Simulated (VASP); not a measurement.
Level of theory: PBE GGA, VASP's PBE PAW potentials (set 64) (plane waves; VASP).

VASP ran on this input.

### POSCAR
```
TlI
4.2808510
  1.0000000890   0.0000000000   0.0000000000
  0.0000000000   1.0000000890   0.0000000000
  0.0000000000   0.0000000000   1.0000000890
Tl I
1 1
Cart
  0.0000000000   0.0000000000   0.0000000000
  0.5000000445   0.5000000445   0.5000000445
```

**KPOINTS**
```
Automatic
0
G
 6 6 6
0 0 0
```

### INCAR
```
SYSTEM = TlI
PREC = Accurate
ENCUT = 400
EDIFF = 1E-6
NELM = 100
ALGO = Normal
LREAL = .FALSE.
LASPH = .TRUE.
ISMEAR = 0
SIGMA = 0.05
GGA = PE
LMAXMIX = 4
LWAVE = .FALSE.
LCHARG = .TRUE.
```

POTCAR, in this order: Tl_d I (PBE.64 set). Program: vasp_std.

What VASP printed:

### OUTCAR
```
 ion  position               nearest neighbor table
   1  0.000  0.000  0.000-   2 3.71   2 3.71   2 3.71   2 3.71   2 3.71   2 3.71   2 3.71   2 3.71
  LATTYP: Found a simple cubic cell.
 ALAT       =     4.2808513812
 Subroutine PRICEL returns:
 Original cell was already a primitive cell.
 Subroutine GETGRP returns: Found 48 space group operations
The static configuration has the point symmetry O_h .
The dynamic configuration has the point symmetry O_h .
 Subroutine INISYM returns: Found 48 space group operations
 Subroutine IBZKPT returns following result:
 Found     20 irreducible k-points:

 Following reciprocal coordinates:
            Coordinates               Weight
  0.000000  0.000000  0.000000      1.000000
  0.166667  0.000000  0.000000      6.000000
  0.333333  0.000000  0.000000      6.000000
  0.500000  0.000000  0.000000      3.000000
  0.166667  0.166667  0.000000     12.000000
  0.333333  0.166667  0.000000     24.000000
  0.500000  0.166667  0.000000     12.000000
  0.333333  0.333333  0.000000     12.000000
  0.500000  0.333333  0.000000     12.000000
  0.500000  0.500000  0.000000      3.000000
...
```

### OSZICAR
```
       N       E                     dE             d eps       ncg     rms          rms(c)
DAV:   1     0.804118066111E+02    0.80412E+02   -0.81121E+03   592   0.973E+02
DAV:   2    -0.209414919684E+01   -0.82506E+02   -0.79774E+02   680   0.206E+02
DAV:   3    -0.515397292306E+01   -0.30598E+01   -0.30566E+01   668   0.361E+01
DAV:   4    -0.519116108502E+01   -0.37188E-01   -0.37186E-01   768   0.435E+00
DAV:   5    -0.519148686599E+01   -0.32578E-03   -0.32578E-03   668   0.306E-01    0.227E+00
DAV:   6    -0.502985700624E+01    0.16163E+00   -0.25116E-01   598   0.265E+00    0.150E+00
DAV:   7    -0.500594223619E+01    0.23915E-01   -0.14072E-01   578   0.180E+00    0.824E-01
DAV:   8    -0.500751896178E+01   -0.15767E-02   -0.16637E-02   572   0.952E-01    0.153E-01
DAV:   9    -0.500717847152E+01    0.34049E-03   -0.15510E-03   620   0.284E-01    0.625E-02
DAV:  10    -0.500726302189E+01   -0.84550E-04   -0.23096E-04   604   0.849E-02    0.259E-02
DAV:  11    -0.500729159136E+01   -0.28569E-04   -0.42150E-05   572   0.532E-02    0.916E-03
DAV:  12    -0.500729173700E+01   -0.14565E-06   -0.41831E-06   644   0.125E-02
   1 F= -.50072917E+01 E0= -.50072917E+01  d E =-.927272E-13
```

File OUTCAR:
```
------------------------ aborting loop because EDIFF is reached ----------------------------------------
  FORCE on cell =-STRESS in cart. coord.  units (eV):
  Direction    XX          YY          ZZ          XY          YZ          ZX
  --------------------------------------------------------------------------------------
  Total        0.0090954      0.0090954      0.0090954     -0.0000000      0.0000000     -0.0000000
  in kB        0.1857552      0.1857552      0.1857552     -0.0000000      0.0000000     -0.0000000
  external PRESSURE =       0.1857552 kB  Pullay stress =       0.0000000 kB
  volume of cell :       78.45
      direct lattice vectors                 reciprocal lattice vectors
     4.280851381  0.000000000  0.000000000     0.233598392  0.000000000  0.000000000
     0.000000000  4.280851381  0.000000000     0.000000000  0.233598392  0.000000000
     0.000000000  0.000000000  4.280851381     0.000000000  0.000000000  0.233598392
 POSITION                                       TOTAL-FORCE (eV/Angst)
 -----------------------------------------------------------------------------------
      0.00000      0.00000      0.00000         0.000000      0.000000      0.000000
      2.14043      2.14043      2.14043         0.000000      0.000000      0.000000
 -----------------------------------------------------------------------------------
    total drift:                               -0.000000      0.000000      0.000000
  FREE ENERGIE OF THE ION-ELECTRON SYSTEM (eV)
  ---------------------------------------------------
  free  energy   TOTEN  =        -5.0072917370 eV

  energy  without entropy=       -5.0072917370  energy(sigma->0) =       -5.00729174
```
(Selected blocks of OUTCAR.)

The structure comes from a computed database's TlI entry (Pm-3m); how it stands against other phases isn't given here. It was relaxed first.
